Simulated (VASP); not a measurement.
Method: PBEsol GGA, VASP's PBE PAW potentials (set 64) (plane waves; VASP).

A VASP calculation is set up with these files.

### POSCAR
```
GeF4
5.4411920
 -0.4999999777   0.4999999777   0.4999999777
  0.4999999777  -0.4999999777   0.4999999777
  0.4999999777   0.4999999777  -0.4999999777
Ge F
1 4
Cartesian
  0.0000000000   0.0000000000   0.0000000000
  0.3192583780  -0.3192583780   0.3192583780
  0.1807415996   0.1807415996   0.1807415996
 -0.3192583780   0.3192583780   0.3192583780
  0.3192583780   0.3192583780  -0.3192583780
```

**INCAR**
```
SYSTEM = GeF4
PREC = Accurate
ENCUT = 520
EDIFF = 1E-7
NELM = 100
ALGO = Normal
LREAL = .FALSE.
LASPH = .TRUE.
ISMEAR = 0
SIGMA = 0.01
GGA = PS
LMAXMIX = 4
LWAVE = .FALSE.
LCHARG = .FALSE.
LOPTICS = .TRUE.
NBANDS = 75
NEDOS = 1001
CSHIFT = 0.1
```

KPOINTS:
```
Automatic mesh
0
Gamma
7 7 7
0 0 0
```

POTCAR, in this order: Ge_d F (PBE.64 set). Program: vasp_std.

Output of the run:

File OSZICAR:
```
       N       E                     dE             d eps       ncg     rms          rms(c)
DAV:   1     0.392315029352E+03    0.39232E+03   -0.17646E+04  4505   0.104E+03
DAV:   2     0.291439166056E+02   -0.36317E+03   -0.32502E+03  3347   0.416E+02
DAV:   3    -0.250460982755E+02   -0.54190E+02   -0.53558E+02  3410   0.783E+01
DAV:   4    -0.267748028909E+02   -0.17287E+01   -0.17271E+01  3456   0.138E+01
DAV:   5    -0.267903716054E+02   -0.15569E-01   -0.15568E-01  3432   0.130E+00    0.993E+00
DAV:   6    -0.244929779724E+02    0.22974E+01   -0.11997E+00  4215   0.256E+01    0.414E+00
DAV:   7    -0.244312627697E+02    0.61715E-01   -0.53149E-01  3336   0.239E+00    0.242E+00
DAV:   8    -0.243952496600E+02    0.36013E-01   -0.90276E-02  3434   0.137E+00    0.507E-01
DAV:   9    -0.243914884378E+02    0.37612E-02   -0.77583E-03  3472   0.128E+00    0.177E-01
DAV:  10    -0.243921188792E+02   -0.63044E-03   -0.32356E-03  3237   0.211E-01    0.929E-02
DAV:  11    -0.243921156098E+02    0.32694E-05   -0.21081E-04  3496   0.634E-02    0.337E-02
DAV:  12    -0.243921243713E+02   -0.87615E-05   -0.18858E-05  3373   0.412E-02    0.103E-02
DAV:  13    -0.243921239462E+02    0.42507E-06   -0.26936E-06  3552   0.682E-03    0.200E-03
DAV:  14    -0.243921240075E+02   -0.61225E-07   -0.13144E-07  3813   0.599E-03
   1 F= -.24392124E+02 E0= -.24392124E+02  d E =-.379533E-11
 imaginary and real dielectric function
```

File OUTCAR:
```
------------------------ aborting loop because EDIFF is reached ----------------------------------------
  FORCE on cell =-STRESS in cart. coord.  units (eV):
  Direction    XX          YY          ZZ          XY          YZ          ZX
  --------------------------------------------------------------------------------------
  Total        0.0753660      0.0753660      0.0753660      0.0000000      0.0000000      0.0000000
  in kB        1.4991120      1.4991120      1.4991120      0.0000000      0.0000000      0.0000000
  external PRESSURE =       1.4991120 kB  Pullay stress =       0.0000000 kB
  volume of cell :       80.55
      direct lattice vectors                 reciprocal lattice vectors
    -2.720595878  2.720595878  2.720595878     0.000000000  0.183783267  0.183783267
     2.720595878 -2.720595878  2.720595878     0.183783267  0.000000000  0.183783267
     2.720595878  2.720595878 -2.720595878     0.183783267  0.183783267  0.000000000
  FREE ENERGIE OF THE ION-ELECTRON SYSTEM (eV)
  ---------------------------------------------------
  free  energy   TOTEN  =       -24.3921240075 eV

  energy  without entropy=      -24.3921240075  energy(sigma->0) =      -24.39212401

 plasma frequency squared (from intraband transitions) (eV^2)
  --------------------------------------------------------------------------------------
       0.000      -0.000       0.000
      -0.000       0.000      -0.000
       0.000      -0.000       0.000

 plasma frequency squared (from interband transitions, int dw w eps(2)(w)) (eV^2)
  --------------------------------------------------------------------------------------
     341.307       0.000      -0.000      -0.000       0.000       0.000
      -0.000       0.000     341.307       0.000      -0.000      -0.000
       0.000      -0.000      -0.000       0.000     341.307       0.000
```
(Selected blocks of OUTCAR.)

### OUTCAR
```
 val. band max:       -4.2690873555   @ k =  -0.4286   0.4286   0.4286

 cond. band min:       1.1288126387   @ k =   0.0000   0.0000   0.0000


 Fermi energy:        -4.2277669675

 k-point     1 :       0.0000    0.0000    0.0000
  band No.  band energies     occupation
      1     -26.7666      2.00000
      2     -26.7666      2.00000
      3     -26.7666      2.00000
      4     -25.9574      2.00000
      5     -25.9574      2.00000
      6     -25.2878      2.00000
      7     -23.4288      2.00000
      8     -23.4288      2.00000
      9     -23.4288      2.00000
     10      -9.4998      2.00000
     11      -7.5794      2.00000
     12      -7.5794      2.00000
     13      -7.5794      2.00000
     14      -5.0459      2.00000
     15      -5.0459      2.00000
     16      -5.0459      2.00000
     17      -4.7055      2.00000
     18      -4.7055      2.00000
     19      -4.6468      2.00000
     20      -4.6468      2.00000
     21      -4.6468      2.00000
     22       1.1288      0.00000
     23       7.6054      0.00000
     24       8.5259      0.00000
     25       8.5259      0.00000
     26       8.5259      0.00000
     27      11.0325      0.00000
     28      11.0325      0.00000
     29      14.0901      0.00000
     30      14.0901      0.00000
     31      14.0901      0.00000
     32      15.1601      0.00000
     33      15.1601      0.00000
     34      15.1601      0.00000
     35      18.3064      0.00000
     36      18.3064      0.00000
     37      18.4278      0.00000
     38      18.4278      0.00000
     39      18.4278      0.00000
     40      23.5046      0.00000
     41      25.1144      0.00000
     42      25.1144      0.00000
     43      25.1144      0.00000
     44      27.4560      0.00000
     45      27.4560      0.00000
     46      27.4560      0.00000
     47      27.9826      0.00000
     48      27.9826      0.00000
     49      28.4528      0.00000
     50      28.4528      0.00000
     51      28.4528      0.00000
...
```

The structure comes from a computed database's GeF4 entry (I-43m); how it stands against other phases isn't given here. It was relaxed first, which changed the volume by +7 %.
